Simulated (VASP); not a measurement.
# RbAsO3 (Pm-3m) in VASP: notebook

RbAsO3 is run at these levels: PBEsol+D3(BJ); tasks: relaxation of cell and atoms.

Everything below comes from runs of VASP 6.6.1. Logs are shortened: lines on timing, memory, paths and dates and some standing lists are left out, and cuts for length are marked.

## Step 1: The cell of the first run

It takes space group Pm-3m (No. 221, cubic). Conventional cell: a = 3.813 Å, b = 3.813 Å, c = 3.813 Å, α = 90.00°, β = 90.00°, γ = 90.00°. Within 3.6 Å of Rb (site symmetry m-3m) lie 12 O at 2.70 Å and 8 As at 3.30 Å. As (site symmetry m-3m) has 6 O at 1.91 Å within 2.5 Å. O (site symmetry 4/mmm) has 2 As at 1.91 Å within 2.5 Å.

## Step 2: Relaxation of cell and atoms, PBEsol+D3(BJ)

INCAR

```
PREC = Accurate ; ENCUT = 600
EDIFF = 1E-7 ; ISMEAR = -1
SIGMA = 0.01 ; LREAL = F
LASPH = T ; NELM = 120
ALGO = Normal ; ISIF = 3
LWAVE = F ; LCHARG = F
GGA = PS ; IVDW = 12
IBRION = 2 ; NSW = 60
EDIFFG = -0.01 ; GGA_COMPAT = F
NELMIN = 4
```

KPOINTS

```
Automatic mesh
0
Gamma
  4 4 4
```

POSCAR

```
RbAsO3
1.0
    3.8127335569      0.0000000000      0.0000000000
    0.0000000000      3.8127335569      0.0000000000
    0.0000000000      0.0000000000      3.8127335569
Rb As O
1 1 3
Direct
    0.0000000000      0.0000000000      0.0000000000
    0.5000000000      0.5000000000      0.5000000000
    0.5000000000      0.5000000000      0.0000000000
    0.0000000000      0.5000000000      0.5000000000
    0.5000000000      0.0000000000      0.5000000000
```

Potentials or basis: VASP PAW PBE potentials, release 64 (Rb_sv, As, O).

Started as:

```bash
$ cat potpaw_PBE.64/Rb_sv/POTCAR potpaw_PBE.64/As/POTCAR potpaw_PBE.64/O/POTCAR > POTCAR
$ mpirun -np 1 vasp_std > vasp.out
```

OUTCAR:

```text
PREC = Accurate
   ENCUT = 600
   EDIFF = 1E-7
   ISMEAR = -1
   LREAL = F
   LASPH = T
   NELM = 120
   ISIF = 3
   GGA = PS
   IVDW = 12
   IBRION = 2
   NSW = 60
   EDIFFG = -0.01
   NELMIN = 4
 IVDW          = 12

 ion  position               nearest neighbor table
   1  0.000  0.000  0.000-   3 2.70   4 2.70   5 2.70   4 2.70   5 2.70   3 2.70   4 2.70   4 2.70
                             3 2.70   5 2.70   5 2.70   3 2.70   2 3.30   2 3.30   2 3.30   2 3.30
   2  0.500  0.500  0.500-   3 1.91   4 1.91   5 1.91   3 1.91   5 1.91   4 1.91   1 3.30   1 3.30
                             1 3.30   1 3.30   1 3.30   1 3.30   1 3.30   1 3.30
   3  0.500  0.500  0.000-   2 1.91   2 1.91   1 2.70   1 2.70   1 2.70   1 2.70
   4  0.000  0.500  0.500-   2 1.91   2 1.91   1 2.70   1 2.70   1 2.70   1 2.70
   5  0.500  0.000  0.500-   2 1.91   2 1.91   1 2.70   1 2.70   1 2.70   1 2.70

  LATTYP: Found a simple cubic cell.
 ALAT       =     3.8127335569

  Lattice vectors:

 A1 = (   3.8127335569,   0.0000000000,   0.0000000000)
 A2 = (   0.0000000000,   3.8127335569,   0.0000000000)
 A3 = (   0.0000000000,   0.0000000000,   3.8127335569)

Analysis of symmetry for initial positions (statically):
=====================================================================
 Subroutine PRICEL returns:
 Original cell was already a primitive cell.

 Routine SETGRP: Setting up the symmetry group for a
 simple cubic supercell.

 Subroutine GETGRP returns: Found 48 space group operations
 (whereof 48 operations were pure point group operations)
 out of a pool of 48 trial point group operations.

The static configuration has the point symmetry O_h .

Analysis of symmetry for dynamics (positions and initial velocities):
=====================================================================
 Subroutine PRICEL returns:
 Original cell was already a primitive cell.

 Routine SETGRP: Setting up the symmetry group for a
 simple cubic supercell.

 Subroutine GETGRP returns: Found 48 space group operations
 (whereof 48 operations were pure point group operations)
 out of a pool of 48 trial point group operations.

The dynamic configuration has the point symmetry O_h .

 Subroutine INISYM returns: Found 48 space group operations
 (whereof 48 operations are pure point group operations),
 and found     1 'primitive' translations

----------------------------------------------------------------------------------------

                                     Primitive cell

  volume of cell :      55.4255

  direct lattice vectors                    reciprocal lattice vectors
     3.812733557  0.000000000  0.000000000     0.262279015  0.000000000  0.000000000
     0.000000000  3.812733557  0.000000000     0.000000000  0.262279015  0.000000000
     0.000000000  0.000000000  3.812733557     0.000000000  0.000000000  0.262279015

  length of vectors
     3.812733557  3.812733557  3.812733557     0.262279015  0.262279015  0.262279015

  position of ions in fractional coordinates (direct lattice)
     0.000000000  0.000000000  0.000000000
     0.500000000  0.500000000  0.500000000
     0.500000000  0.500000000  0.000000000
     0.000000000  0.500000000  0.500000000
     0.500000000  0.000000000  0.500000000

  ion indices of the primitive-cell ions
   primitive index   ion index
                 1           1
                 2           2
                 3           3
                 4           4
                 5           5

----------------------------------------------------------------------------------------

 KPOINTS: Automatic mesh

Automatic generation of k-mesh.
 Grid dimensions read from file:
 generate k-points for:    4    4    4

 Generating k-lattice:

  Cartesian coordinates                     Fractional coordinates (reciprocal lattice)
     0.065569754  0.000000000  0.000000000     0.250000000  0.000000000  0.000000000
     0.000000000  0.065569754  0.000000000     0.000000000  0.250000000  0.000000000
     0.000000000  0.000000000  0.065569754     0.000000000  0.000000000  0.250000000

  Length of vectors
     0.065569754  0.065569754  0.065569754

  Shift w.r.t. Gamma in fractional coordinates (k-lattice)
     0.000000000  0.000000000  0.000000000

 Subroutine IBZKPT returns following result:
 ===========================================

 Found     10 irreducible k-points:

 Following reciprocal coordinates:
            Coordinates               Weight
  0.000000  0.000000  0.000000      1.000000
  0.250000  0.000000  0.000000      6.000000
  0.500000  0.000000  0.000000      3.000000
  0.250000  0.250000  0.000000     12.000000
  0.500000  0.250000  0.000000     12.000000
  0.500000  0.500000  0.000000      3.000000
  0.250000  0.250000  0.250000      8.000000
  0.500000  0.250000  0.250000     12.000000
  0.500000  0.500000  0.250000      6.000000
  0.500000  0.500000  0.500000      1.000000
   k-points           NKPTS =     10   k-points in BZ     NKDIM =     10   number of bands    NBANDS=     20
   number of dos      NEDOS =    301   number of ions     NIONS =      5
   total plane-waves  NPLWV =  27000
   dimension x,y,z NGX =    30 NGY =   30 NGZ =   30
   dimension x,y,z NGXF=    60 NGYF=   60 NGZF=   60
   ions per type =               1   1   3
   NGX,Y,Z   is equivalent  to a cutoff of  13.08, 13.08, 13.08 a.u.
   NGXF,Y,Z  is equivalent  to a cutoff of  26.16, 26.16, 26.16 a.u.
 SYSTEM =  unknown system
   PREC   = accura    normal or accurate (medium, high low for compatibility)
   ISTART =      0    job   : 0-new  1-cont  2-samecut
   ICHARG =      2    charge: 1-file 2-atom 10-const
   ISPIN  =      1    spin polarized calculation?
   LNONCOLLINEAR =      F non collinear calculations
   LSORBIT =      F    spin-orbit coupling
   LASPH  =      T    aspherical Exc in radial PAW
   ENCUT  =  600.0 eV  44.10 Ry    6.64 a.u.   7.61  7.61  7.61*2*pi/ulx,y,z
   NELM   =    120;   NELMIN=  4; NELMDL= -5     # of ELM steps
   EDIFF  = 0.1E-06   stopping-criterion for ELM
   LREAL  =      F    real-space projection
   EDIFFG = -.1E-01   stopping-criterion for IOM
   NSW    =     60    number of steps for IOM
   IBRION =      2    ionic relax: 0-MD 1-quasi-New 2-CG
   NFREE  =      1    steps in history (QN), initial steepest desc. (CG)
   ISIF   =      3    stress and relaxation
   ISYM   =      2    0-nonsym 1-usesym 2-fastsym
   POTIM  = 0.5000    time-step for ionic-motion
   TEBEG  =    0.0;   TEEND  =   0.0 temperature during run
   PSTRESS=    0.0 pullay stress
   NELECT =      32.0000    total number of electrons
   NUPDOWN=      -1.0000    fix difference up-down
   EMIN   =  10.00;   EMAX   =-10.00  energy-range for DOS
   EFERMI =   0.00;   METHOD = LEGACY
   ISMEAR =    -1;   SIGMA  =   0.01  broadening in eV -4-tet -1-fermi 0-gaus
   EFERMI_NEDOS =   21; number of points for ismear=-14 and -15
   IALGO  =     38    algorithm
   IMIX   =      4    mixing-type and parameters
     AMIX     =   0.40;   BMIX     =  1.00
     AMIX_MAG =   1.60;   BMIX_MAG =  1.00
  volume/ion in A,a.u.               =      11.09        74.81
  Fermi-wavevector in a.u.,A,eV,Ry     =   1.363186  2.576048 25.283371  1.858275
  Thomas-Fermi vector in A             =   2.489611
   LORBIT       =      0    0 simple, 1 ext, 2 COOP (PROOUT), +10 PAW based schemes
   GGA     = PS    functional components
   LHFCALC =     F    Hartree Fock is set to
   AEXX    =    0.0000 exact exchange contribution
   IVDW    =    12    specifies the selected vdW correction
   LEPSILON=     F    determine dielectric tensor
   LRPA    =     F    only Hartree local field effects (RPA)
 conjugate gradient relaxation of ions
 non-spin polarized calculation
  energy-cutoff  :      600.00
  volume of cell :       55.43
 maximum number of plane-waves:      1856
   NGX = 15   NGY = 15   NGZ = 15

--------------------------------------- Ionic step        1  -------------------------------------------

 number of electron      32.0000021 magnetization

 Free energy of the ion-electron system (eV)
  ---------------------------------------------------
  ext. energy  EPLUGINS =         0.00000000
  ---------------------------------------------------
  free energy    TOTEN  =       -27.05198585 eV

  energy without entropy =      -27.05033237  energy(sigma->0) =      -27.05115911

------------------------ aborting loop because EDIFF is reached ----------------------------------------

 Edisp (eV)   -1.17880

 E8    (eV) :    -0.7768

  FORCE on cell =-STRESS in cart. coord.  units (eV):
  Direction    XX          YY          ZZ          XY          YZ          ZX
  --------------------------------------------------------------------------------------
  -------------------------------------------------------------------------------------
  Total       1.24088     1.24088     1.24088    -0.00000     0.00000     0.00000
  in kB      35.86986    35.86986    35.86986    -0.00000     0.00000     0.00000
  external pressure =       35.87 kB  Pullay stress =        0.00 kB
[... 67 lines left out ...]
  energy  without entropy=      -28.2385767442  energy(sigma->0) =      -28.23943311

--------------------------------------- Ionic step        3  -------------------------------------------

 number of electron      32.0000022 magnetization

 Free energy of the ion-electron system (eV)
  ---------------------------------------------------
  ext. energy  EPLUGINS =         0.00000000
  ---------------------------------------------------
  free energy    TOTEN  =       -27.09356737 eV

  energy without entropy =      -27.09187894  energy(sigma->0) =      -27.09272315

 E-fermi :   3.1866     XC(G=0): -11.6193

 val. band max:        3.1649455394   @ k =   0.5000   0.5000   0.0000
 cond. band min:       3.1921012146   @ k =   0.5000   0.5000   0.2500
 fundamental gap:      0.0271556752
 Fermi energy:         3.1866284274

 k-point     1 :       0.0000    0.0000    0.0000
  band No.  band energies     occupation
      1     -20.0952      2.00000
      2     -16.3473      2.00000
      3     -13.2035      2.00000
      4     -13.2035      2.00000
      5      -5.2776      2.00000
      6      -5.2776      2.00000
[... 12 lines left out ...]
     19      11.3297      0.00000
[... 242 lines left out ...]
  FREE ENERGIE OF THE ION-ELECTRON SYSTEM (eV)
  ---------------------------------------------------
  free  energy   TOTEN  =       -28.2446681489 eV

  energy  without entropy=      -28.2429797160  energy(sigma->0) =      -28.24382393

 reached required accuracy - stopping structural energy minimisation
```

It took 39 s on 1 thread of Intel Xeon 8481C, shared host; peak memory 0.19 GiB.

Results:

| Quantity | Value |
| --- | --- |
| Free energy | -28.2447 eV |
| Relaxed volume | 11.34 Å³/atom |
| Relaxed cell | a = 3.842 Å, b = 3.842 Å, c = 3.842 Å, α = 90.00°, β = 90.00°, γ = 90.00° |
| Space group after relaxing (to 0.1 Å) | Pm-3m (No. 221) |
| Energy gained by relaxing | 2.8 meV/atom |
| Ionic steps | 3 |
| Pressure after relaxing | 0.0 GPa |
| Band gap on the k mesh | zero (bands 16 and 17 overlap by 0.48 eV) |
| Dispersion energy per atom | -0.230 eV |

The path:
| step | energy change (eV) | largest force (eV/Å) | pressure (GPa) | volume (Å³) |
| --- | --- | --- | --- | --- |
| 1 | 0.0000 | 0.0000 | 3.59 | 55.43 |
| 2 | -0.0095 | 0.0000 | -1.86 | 57.44 |
| 3 | -0.0139 | 0.0000 | 0.00 | 56.70 |

Final structure:
```yaml
crystal:
  lattice:
    - [3.84168, 0.00000, 0.00000]
    - [0.00000, 3.84168, 0.00000]
    - [0.00000, 0.00000, 3.84168]
  atoms:
    - { symbol: Rb, position: [0.00000, 0.00000, 0.00000] }
    - { symbol: As, position: [0.50000, 0.50000, 0.50000] }
    - { symbol: O, position: [0.50000, 0.50000, 0.00000] }
    - { symbol: O, position: [0.00000, 0.50000, 0.50000] }
    - { symbol: O, position: [0.50000, 0.00000, 0.50000] }
```

Caveat: the k points lie up to 0.41 Å⁻¹ apart in the final cell; the PAW data sets were made with another functional, which shifts forces and pressure a little.

[end of part 1 of 2]

The gap in the log of VASP goes by the Fermi energy; the results here count the filled bands.